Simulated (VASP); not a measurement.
Level of theory: PBE GGA, VASP's PBE PAW potentials (set 64) (plane waves; VASP 6.6.1).

VASP ran on this input.

### INCAR
```
IBRION  =  2
EDIFFG  =  -0.03
ISIF  =  2   ! forces and stress, cell fixed
NELECT  =  376.0
EDIFF  =  1E-5
SIGMA  =  0.05   ! width (eV)
LASPH  =  .TRUE.   ! aspherical one-centre terms
LWAVE  =  .TRUE.
PREC  =  Normal
ENCUT  =  400
LREAL  =  Auto   ! projection in real space or not
GGA  =  PE
ISYM  =  0
SYSTEM  =  Al32O47
LCHARG  =  .FALSE.
ALGO  =  Fast
NSW  =  60   ! most ionic steps
NELMIN  =  4
ISMEAR  =  0   ! Gaussian
NELM  =  100   ! most electronic steps
```

File POSCAR:
```
Al32O47
1.0
  4.8050300000   2.7741860000   8.7441660000
 -4.8050300000   2.7741860000   8.7441660000
  0.0000000000  -5.5483700000   8.7441660000
Al O
32 47
direct
  0.0739500000   0.0739500000   0.0739500000
  0.4236430000   0.4309440000   0.4215210000
  0.1760500000   0.1760500000   0.1760500000
  0.3239500000   0.3239500000   0.3239500000
  0.0739500000   0.0739500000   0.5739500000
  0.4260500000   0.4260500000   0.9260500000
  0.1760500000   0.1760500000   0.6760500000
  0.3222610000   0.3268590000   0.8214020000
  0.0739500000   0.5739500000   0.0739500000
  0.4260500000   0.9260500000   0.4260500000
  0.1760500000   0.6760500000   0.1760500000
  0.3239500000   0.8239500000   0.3239500000
  0.0739500000   0.5739500000   0.5739500000
  0.4260500000   0.9260500000   0.9260500000
  0.1760500000   0.6760500000   0.6760500000
  0.3239500000   0.8239500000   0.8239500000
  0.5739500000   0.0739500000   0.0739500000
  0.9260500000   0.4260500000   0.4260500000
  0.6760500000   0.1760500000   0.1760500000
  0.8239500000   0.3239500000   0.3239500000
  0.5674440000   0.0726740000   0.5761570000
  0.9260500000   0.4260500000   0.9260500000
  0.6752690000   0.1750290000   0.6818750000
  0.8239500000   0.3239500000   0.8239500000
  0.5739500000   0.5739500000   0.0739500000
  0.9260500000   0.9260500000   0.4260500000
  0.6760500000   0.6760500000   0.1760500000
  0.8239500000   0.8239500000   0.3239500000
  0.5739500000   0.5739500000   0.5739500000
  0.9260500000   0.9260500000   0.9260500000
  0.6760500000   0.6760500000   0.6760500000
  0.8239500000   0.8239500000   0.8239500000
  0.4719300000   0.2780700000   0.1250000000
  0.0280700000   0.2219300000   0.3750000000
  0.1250000000   0.4719300000   0.2780700000
  0.3750000000   0.0280700000   0.2219300000
  0.2780700000   0.1250000000   0.4719300000
  0.2219300000   0.3750000000   0.0280700000
  0.0280700000   0.2219300000   0.8750000000
  0.1304810000   0.4685850000   0.7739010000
  0.3715260000   0.0349060000   0.7202180000
  0.2743380000   0.1233480000   0.9781730000
  0.2223340000   0.3811520000   0.5249280000
  0.4719300000   0.7780700000   0.1250000000
  0.0280700000   0.7219300000   0.3750000000
  0.1250000000   0.9719300000   0.2780700000
  0.3750000000   0.5280700000   0.2219300000
  0.2764080000   0.6280340000   0.4729830000
  0.2219300000   0.8750000000   0.0280700000
  0.4719300000   0.7780700000   0.6250000000
  0.0280700000   0.7219300000   0.8750000000
  0.1250000000   0.9719300000   0.7780700000
  0.3790200000   0.5300010000   0.7214330000
  0.2780700000   0.6250000000   0.9719300000
  0.2219300000   0.8750000000   0.5280700000
  0.9719300000   0.2780700000   0.1250000000
  0.5266200000   0.2181670000   0.3789680000
  0.6181860000   0.4730550000   0.2793470000
  0.8750000000   0.0280700000   0.2219300000
  0.7876210000   0.1244210000   0.4676410000
  0.7219300000   0.3750000000   0.0280700000
  0.9719300000   0.2780700000   0.6250000000
  0.5236660000   0.2230520000   0.8803830000
  0.6250000000   0.4719300000   0.7780700000
  0.8750000000   0.0280700000   0.7219300000
  0.7780700000   0.1250000000   0.9719300000
  0.7175910000   0.3719340000   0.5298050000
  0.9719300000   0.7780700000   0.1250000000
  0.5280700000   0.7219300000   0.3750000000
  0.6250000000   0.9719300000   0.2780700000
  0.8750000000   0.5280700000   0.2219300000
  0.7780700000   0.6250000000   0.4719300000
  0.7219300000   0.8750000000   0.0280700000
  0.9719300000   0.7780700000   0.6250000000
  0.5280700000   0.7219300000   0.8750000000
  0.6250000000   0.9719300000   0.7780700000
  0.8750000000   0.5280700000   0.7219300000
  0.7780700000   0.6250000000   0.9719300000
  0.7219300000   0.8750000000   0.5280700000
```

### KPOINTS
```
Automatic
0
Gamma
1 1 1
```

POTCAR, in this order: Al O (PBE.64 set). Program: vasp_gam.

Problem. What will the output report for the largest plane-wave count and FFT grid (NGX, NGY, NGZ)?

Solution. 
```json
{
  "largest_plane_wave_count": "6342",
  "FFT grid (NGX, NGY, NGZ)": "54 × 54 × 54"
}
```

The cell is a supercell of corundum (α-Al2O3) with one oxygen vacancy, charge +2. The run is not spin-polarised, so no state with unpaired spins was tried.
